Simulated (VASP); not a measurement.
# EuN (Pm-3m) in VASP: single point with PBE

Aim: the single point of EuN with PBE.

All numbers are computed with VASP 6.6.1; they aren't measurements. Logs are shortened: lines on timing, memory, paths and dates and some standing lists are left out, and cuts for length are marked.

### Step 1. The cell of the first run

It takes space group Pm-3m (No. 221, cubic). The conventional cell has a = 3.073 Å, b = 3.073 Å, c = 3.073 Å, α = 90.00°, β = 90.00°, γ = 90.00°. Eu (site symmetry m-3m) has 8 N at 2.66 Å and 6 Eu at 3.07 Å within 3.5 Å. Within 3.5 Å of N (site symmetry m-3m) lie 8 Eu at 2.66 Å and 6 N at 3.07 Å.

The cell was built from a structure type or drawn by symmetry, and may not be a known phase.

### Step 2. Single point, PBE, collinear spin, ferrimagnetic start

File INCAR:

```
SYSTEM = EuN
PREC     = Accurate       ! precision mode
ENCUT    = 520            ! plane-wave cutoff, eV
EDIFF    = 1E-7           ! SCF threshold, eV
ISMEAR   = 0              ! smearing method
SIGMA    = 0.1            ! smearing width, eV
LREAL    = .False.        ! projectors in reciprocal space
LASPH    = .True.         ! aspherical terms in the spheres
NELM     = 150            ! most SCF steps
ALGO     = Normal         ! electronic algorithm
ISIF     = 2              ! what is computed and relaxed
LWAVE    = .False.        ! write WAVECAR
LCHARG   = .False.        ! write CHGCAR
ISPIN    = 2              ! spin polarisation
MAGMOM   = 6.99 -0.6      ! initial moments
LORBIT   = 11             ! projections on sites
LMAXMIX  = 6              ! l up to which the mixer works
GGA      = PE             ! functional
NBANDS   = 22             ! bands
```

File KPOINTS:

```
regular mesh
0
Gamma
  18 18 18
  0 0 0
```

File POSCAR:

```
EuN
1.0
    3.0729200900      0.0000000000      0.0000000000
    0.0000000000      3.0729200900      0.0000000000
    0.0000000000      0.0000000000      3.0729200900
Eu N
1 1
Direct
    0.5000000000      0.5000000000      0.5000000000
    0.0000000000      0.0000000000      0.0000000000
```

Potentials or basis: VASP PAW PBE potentials, release 64 (Eu, N).

On the command line:

```sh
$ cat potpaw_PBE.64/Eu/POTCAR potpaw_PBE.64/N/POTCAR > POTCAR
$ mpirun -np 1 vasp_std > vasp.out
```

OUTCAR:

```text
SYSTEM = EuN
   PREC = Accurate
   ENCUT = 520
   EDIFF = 1E-7
   ISMEAR = 0
   LREAL = .False.
   LASPH = .True.
   NELM = 150
   ISIF = 2
   ISPIN = 2
   LORBIT = 11
   GGA = PE

 ion  position               nearest neighbor table
   1  0.500  0.500  0.500-   2 2.66   2 2.66   2 2.66   2 2.66   2 2.66   2 2.66   2 2.66   2 2.66

   2  0.000  0.000  0.000-   1 2.66   1 2.66   1 2.66   1 2.66   1 2.66   1 2.66   1 2.66   1 2.66

  LATTYP: Found a simple cubic cell.
 ALAT       =     3.0729200900

  Lattice vectors:

 A1 = (   3.0729200900,   0.0000000000,   0.0000000000)
 A2 = (   0.0000000000,   3.0729200900,   0.0000000000)
 A3 = (   0.0000000000,   0.0000000000,   3.0729200900)

Analysis of symmetry for initial positions (statically):
=====================================================================
 Subroutine PRICEL returns:
 Original cell was already a primitive cell.

 Routine SETGRP: Setting up the symmetry group for a
 simple cubic supercell.

 Subroutine GETGRP returns: Found 48 space group operations
 (whereof 48 operations were pure point group operations)
 out of a pool of 48 trial point group operations.

The static configuration has the point symmetry O_h .

Analysis of symmetry for dynamics (positions and initial velocities):
=====================================================================
 Subroutine PRICEL returns:
 Original cell was already a primitive cell.

 Routine SETGRP: Setting up the symmetry group for a
 simple cubic supercell.

 Subroutine GETGRP returns: Found 48 space group operations
 (whereof 48 operations were pure point group operations)
 out of a pool of 48 trial point group operations.

The dynamic configuration has the point symmetry O_h .

Analysis of structural, dynamic, and magnetic symmetry:
=====================================================================
 Subroutine PRICEL returns:
 Original cell was already a primitive cell.

 Routine SETGRP: Setting up the symmetry group for a
 simple cubic supercell.

 Subroutine GETGRP returns: Found 48 space group operations
 (whereof 48 operations were pure point group operations)
 out of a pool of 48 trial point group operations.

The overall configuration has the point symmetry O_h .

 Subroutine INISYM returns: Found 48 space group operations
 (whereof 48 operations are pure point group operations),
[... 116 lines left out ...]
     AMIX_MAG =   1.60;   BMIX_MAG =  1.00
  volume/ion in A,a.u.               =      14.51        97.91
  Fermi-wavevector in a.u.,A,eV,Ry     =   1.492787  2.820958 30.319392  2.228412
  Thomas-Fermi vector in A             =   2.605270
   LORBIT       =     11    0 simple, 1 ext, 2 COOP (PROOUT), +10 PAW based schemes
   GGA     = PE    functional components
   LHFCALC =     F    Hartree Fock is set to
   AEXX    =    0.0000 exact exchange contribution
   IVDW    =     0    specifies the selected vdW correction
   LEPSILON=     F    determine dielectric tensor
   LRPA    =     F    only Hartree local field effects (RPA)
 spin polarized calculation
 Gauss-broadening in eV      SIGMA  =   0.10
  energy-cutoff  :      520.00
  volume of cell :       29.02
 maximum number of plane-waves:       804
 NGX is ok and might be reduce to    24
   NGX = 11   NGY = 11   NGZ = 11

 number of electron      22.0000009 magnetization       6.0001559

 Free energy of the ion-electron system (eV)
  ---------------------------------------------------
  ext. energy  EPLUGINS =         0.00000000
  ---------------------------------------------------
  free energy    TOTEN  =       -20.67779593 eV

  energy without entropy =      -20.67190407  energy(sigma->0) =      -20.67485000

 E-fermi :   4.3864     XC(G=0): -12.0160

 val. band max:        4.3803134126   @ k =   0.3889   0.3889   0.3333
 cond. band min:       4.3864633956   @ k =   0.4444   0.1111   0.0000
 fundamental gap:      0.0061499830
 Fermi energy:         4.3863529166

 spin component 1

 k-point     1 :       0.0000    0.0000    0.0000
  band No.  band energies     occupation
      1     -36.8234      1.00000
      2     -14.5933      1.00000
      3     -14.5933      1.00000
      4     -14.5933      1.00000
      5      -8.4089      1.00000
      6       3.5431      1.00000
[... 589 lines left out ...]
     21      13.9210      0.00000
     22      17.4738      0.00000

 [... further k-points ...]

 spin component 2

 k-point     1 :       0.0000    0.0000    0.0000
  band No.  band energies     occupation
      1     -33.9508      1.00000
      2     -12.4277      1.00000
      3     -12.4277      1.00000
      4     -12.4277      1.00000
      5      -8.9890      1.00000
      6       4.2021      0.99541
[... 589 lines left out ...]
     21      14.5848      0.00000
     22      18.1972      0.00000

 [... further k-points ...]

------------------------ aborting loop because EDIFF is reached ----------------------------------------

  FORCE on cell =-STRESS in cart. coord.  units (eV):
  Direction    XX          YY          ZZ          XY          YZ          ZX
  --------------------------------------------------------------------------------------
  -------------------------------------------------------------------------------------
  Total        0.0133980      0.0133980      0.0133980     -0.0000000      0.0000000     -0.0000000
  in kB        0.7397674      0.7397674      0.7397674     -0.0000000      0.0000000     -0.0000000
  external PRESSURE =       0.7397674 kB  Pullay stress =       0.0000000 kB

 VOLUME and BASIS-vectors are now :
 -----------------------------------------------------------------------------
  energy-cutoff  :      520.00
  volume of cell :       29.02
      direct lattice vectors                 reciprocal lattice vectors
     3.072920090  0.000000000  0.000000000     0.325423366  0.000000000  0.000000000
     0.000000000  3.072920090  0.000000000     0.000000000  0.325423366  0.000000000
     0.000000000  0.000000000  3.072920090     0.000000000  0.000000000  0.325423366

 POSITION                                       TOTAL-FORCE (eV/Angst)
 -----------------------------------------------------------------------------------
      1.53646      1.53646      1.53646         0.000000      0.000000      0.000000
      0.00000      0.00000      0.00000         0.000000      0.000000      0.000000
 -----------------------------------------------------------------------------------
    total drift:                                0.000000     -0.000000     -0.000000

  FREE ENERGIE OF THE ION-ELECTRON SYSTEM (eV)
  ---------------------------------------------------
  free  energy   TOTEN  =       -20.6777959325 eV

  energy  without entropy=      -20.6719040690  energy(sigma->0) =      -20.67485000

 total charge

# of ion       s       p       d       f       tot
--------------------------------------------------
    1        2.053   5.748   0.532   6.430  14.763
    2        1.256   2.316   0.000   0.000   3.572
--------------------------------------------------
tot          3.309   8.064   0.532   6.430  18.334

 magnetization (x)

# of ion       s       p       d       f       tot
--------------------------------------------------
    1       -0.004  -0.105   0.120   6.297   6.308
    2       -0.018  -0.404   0.000   0.000  -0.423
--------------------------------------------------
tot         -0.022  -0.509   0.120   6.297   5.885
```

OSZICAR:

```text
N       E                     dE             d eps       ncg     rms          rms(c)
DAV:   1     0.114938458952E+03    0.11494E+03   -0.78042E+03 26752   0.433E+03
DAV:   2    -0.472254119857E+01   -0.11966E+03   -0.10344E+03 26016   0.376E+02
DAV:   3    -0.190311650956E+02   -0.14309E+02   -0.13869E+02 28878   0.102E+02
[... 17 lines left out ...]
DAV:  21    -0.206777924743E+02   -0.63107E-04   -0.10119E-04 31288   0.221E-01    0.153E-01
DAV:  22    -0.206778018639E+02   -0.93896E-05   -0.85425E-05 29692   0.231E-01    0.186E-01
DAV:  23    -0.206777944076E+02    0.74564E-05   -0.50276E-05 26994   0.216E-01    0.178E-02
DAV:  24    -0.206777959353E+02   -0.15277E-05   -0.19633E-06 33024   0.374E-02    0.424E-02
DAV:  25    -0.206777959325E+02    0.27298E-08   -0.62779E-07 25668   0.198E-02
   1 F= -.20677796E+02 E0= -.20674850E+02  d E =-.589186E-02  mag=     6.0002
```

It took 5.5 min on 1 thread of Intel Xeon Platinum 8259CL at 2.50GHz (Skylake/Cascade Lake), shared host; peak memory 0.35 GiB.

Results:

```yaml
Free_energy: -20.6778 eV
Pressure: 0.1 GPa
Band_gap_on_the_k_mesh: zero (filled and empty bands overlap)
Net_moment: 6.00 μB per cell
Site_moments: Eu +6.31; N -0.42 μB
Valence_electrons_inside_the_program's_atomic_spheres: Eu 14.76; N 3.57
```

Levels at points of the mesh, in eV from the Fermi level:
Spin up:
```tsv
k point	band 12	band 13	band 14	band 15	band 16	band 17
(0.00, 0.00, 0.00)	-0.22	-0.05	-0.05	1.25	1.25	1.25
(0.50, 0.00, 0.00)	-0.58	-0.29	-0.25	-0.25	1.07	6.88
(0.50, 0.50, 0.00)	-0.20	-0.05	-0.05	1.47	1.62	3.61
(0.50, 0.50, 0.50)	-0.43	-0.43	-0.43	-0.17	8.45	8.45
```
Spin down:
| k point | band 6 | band 7 | band 8 | band 9 | band 10 | band 11 |
| --- | --- | --- | --- | --- | --- | --- |
| (0.00, 0.00, 0.00) | -0.18 | -0.18 | -0.18 | 0.97 | 0.97 | 4.09 |
| (0.50, 0.00, 0.00) | -4.06 | -1.09 | -1.09 | 2.25 | 3.55 | 3.89 |
| (0.50, 0.50, 0.00) | -1.62 | -1.62 | -0.29 | 2.60 | 4.01 | 4.01 |
| (0.50, 0.50, 0.50) | -4.18 | -4.18 | -4.18 | 4.10 | 4.12 | 4.12 |

Caveat: spin-orbit coupling is left out, which moves the levels of the heavy elements; a cell with one magnetic atom can't hold antiferromagnetic order, which such compounds often take; semilocal functionals describe open f shells poorly, which spoils levels, moments and volumes.
